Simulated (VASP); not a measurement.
```
HO48Si24
1.0
    5.00557    -8.66990     0.00000
    5.00557     8.66990     0.00000
    0.00000     0.00000    10.98665
Si O H
24 48 1
Direct
  0.99523   0.23273   0.16496
  0.25569   0.25660   0.99889
  0.24430   0.00723   0.33679
  0.00100   0.24871   0.66290
  0.27471   0.27587   0.49938
  0.24357   0.99874   0.83533
  0.99952   0.74810   0.17056
  0.26095   0.76055   0.00948
  0.23233   0.50419   0.33534
  0.00495   0.73846   0.66489
  0.25356   0.75565   0.49389
  0.24265   0.50298   0.83390
  0.49873   0.24146   0.16410
  0.75852   0.25786   0.99893
  0.74870   0.00154   0.34358
  0.50216   0.24295   0.66966
  0.75589   0.26382   0.49820
  0.73933   0.00085   0.82532
  0.50930   0.74501   0.17912
  0.75914   0.75993   0.99830
  0.72730   0.50530   0.33585
  0.49450   0.73612   0.65574
  0.76279   0.76583   0.49715
  0.74355   0.50087   0.83463
  0.11878   0.20021   0.09801
  0.33652   0.45538   0.43476
  0.38009   0.08260   0.23446
  0.41475   0.29572   0.06573
  0.22150   0.14375   0.39679
  0.08268   0.36110   0.27299
  0.13033   0.23226   0.58593
  0.29265   0.41545   0.93273
  0.37691   0.08321   0.73313
  0.42777   0.30670   0.56877
  0.20591   0.12008   0.90129
  0.08138   0.38007   0.76733
  0.11712   0.70439   0.10401
  0.29387   0.91915   0.43580
  0.39595   0.58943   0.25844
  0.40971   0.79116   0.09018
  0.17324   0.61438   0.39235
  0.08514   0.88931   0.26702
  0.13881   0.71125   0.60798
  0.30065   0.91730   0.93573
  0.37684   0.58705   0.73480
  0.41097   0.76300   0.53837
  0.21030   0.62465   0.90846
  0.08432   0.87652   0.76578
  0.62285   0.20519   0.09984
  0.78049   0.42085   0.43498
  0.86294   0.07343   0.22651
  0.91644   0.29557   0.06942
  0.70520   0.12492   0.39920
  0.57472   0.38020   0.26387
  0.62120   0.20375   0.60041
  0.79496   0.41614   0.93321
  0.88409   0.08769   0.73042
  0.91552   0.30215   0.56548
  0.70273   0.11902   0.89956
  0.58543   0.37920   0.76792
  0.62385   0.70908   0.09967
  0.82425   0.93754   0.44312
  0.87296   0.60183   0.24753
  0.91933   0.79886   0.06566
  0.67015   0.61938   0.39640
  0.59309   0.85655   0.29375
  0.62173   0.70081   0.59427
  0.78992   0.91435   0.92546
  0.88174   0.58219   0.73516
  0.91565   0.77734   0.55845
  0.70626   0.62133   0.90171
  0.58480   0.88231   0.74800
  0.45711   0.53912   0.38096
```
Cell charge +2.

All values below come from PBE GGA, VASP's PBE PAW potentials (set 64) (plane waves; VASP 6.6.1). Numerical set-up: PREC = Normal, LREAL = Auto, ISYM = 0, NELECT = 383.0, EDIFF = 1E-5, 400 eV cut-off, 1×1×1 Γ-centred mesh, Gaussian smearing of 0.050 eV, potentials Si O H. Starting moments (MAGMOM): 73*0.0137. The cell's moment is fixed (NUPDOWN = 1).

The cell is charged, with a uniform compensating background. The supercell is sampled at Γ alone, which is coarse: total energies, pressure and levels can be off, energies of defects by several tenths of an eV.

**Question.** The ions are relaxed. Which structure does the run end with?

**Answer.** 
```
HO48Si24
1.0
    5.00557    -8.66990     0.00000
    5.00557     8.66990     0.00000
    0.00000     0.00000    10.98665
Si O H
24 48 1
Direct
  0.00465   0.23460   0.17215
  0.25921   0.26056   0.99523
  0.23992   0.99978   0.33025
  0.00512   0.25335   0.66206
  0.27625   0.26409   0.50116
  0.22483   0.99760   0.82935
  0.99458   0.74212   0.17072
  0.25208   0.76491   0.00494
  0.24771   0.50628   0.32647
  0.99533   0.73126   0.66209
  0.26482   0.76230   0.50240
  0.23747   0.50725   0.83861
  0.49742   0.23272   0.15972
  0.77582   0.27357   0.00626
  0.73698   0.99732   0.33306
  0.50271   0.23249   0.67443
  0.75773   0.26123   0.50079
  0.75270   0.01469   0.82996
  0.50077   0.74942   0.15914
  0.76542   0.76786   0.99441
  0.72112   0.49484   0.33408
  0.50469   0.75162   0.67317
  0.75076   0.75270   0.50137
  0.74158   0.50022   0.83782
  0.12938   0.20387   0.10220
  0.34261   0.43935   0.42353
  0.37134   0.07310   0.22502
  0.41859   0.28316   0.05336
  0.22113   0.13533   0.39697
  0.09135   0.35605   0.28513
  0.13760   0.23716   0.58808
  0.29145   0.42424   0.93890
  0.36620   0.07300   0.73146
  0.43028   0.29841   0.57199
  0.19768   0.13198   0.88708
  0.08266   0.38078   0.76888
  0.12476   0.70678   0.11467
  0.28968   0.91477   0.43138
  0.37135   0.58493   0.21898
  0.41917   0.80658   0.06085
  0.21433   0.62015   0.40586
  0.07459   0.88090   0.26994
  0.13019   0.70573   0.60426
  0.26919   0.91749   0.93883
  0.37562   0.59605   0.74039
  0.42688   0.80126   0.56533
  0.19679   0.62729   0.90517
  0.06849   0.87386   0.75880
  0.63299   0.20822   0.10244
  0.77522   0.41477   0.43569
  0.87129   0.07416   0.23004
  0.93154   0.30735   0.07889
  0.71119   0.12723   0.39936
  0.56722   0.36885   0.26282
  0.62580   0.19811   0.60615
  0.80413   0.43454   0.94637
  0.88213   0.08811   0.72197
  0.92227   0.30840   0.56340
  0.73399   0.14791   0.89819
  0.58273   0.36227   0.77986
  0.62917   0.72022   0.09447
  0.78803   0.91033   0.43229
  0.86180   0.59063   0.24044
  0.92077   0.79347   0.06158
  0.66371   0.60411   0.40528
  0.57539   0.87373   0.26894
  0.62930   0.71250   0.61206
  0.80566   0.92878   0.92816
  0.87155   0.57369   0.73104
  0.91041   0.76929   0.55139
  0.70745   0.63058   0.89384
  0.58730   0.89160   0.77055
  0.45994   0.50050   0.41676
```
Cell charge +2. The cell ends with 1.00 μB, on the first 30 sites 0.00 0.00 0.00 0.00 0.00 0.00 0.00 0.00 0.00 0.00 0.00 0.00 0.00 0.00 0.00 0.00 0.00 0.00 0.00 0.00 0.00 0.00 0.00 0.00 0.02 0.00 0.02 0.02 0.00 0.00 μB.

**Question.** How much energy does the relaxation gain?

**Answer.** The energy (σ→0) changes by -28.4 meV/atom, in 91 ionic steps.

The cell is a supercell with a defect, built from SiO2 (quartz): H_i, charge +2. Hydrogen can give up only one electron, so this is a proton bound to an oxygen plus a hole in the valence band. PBE tends to spread such holes over many oxygens, and here too the hole doesn't settle on one site.
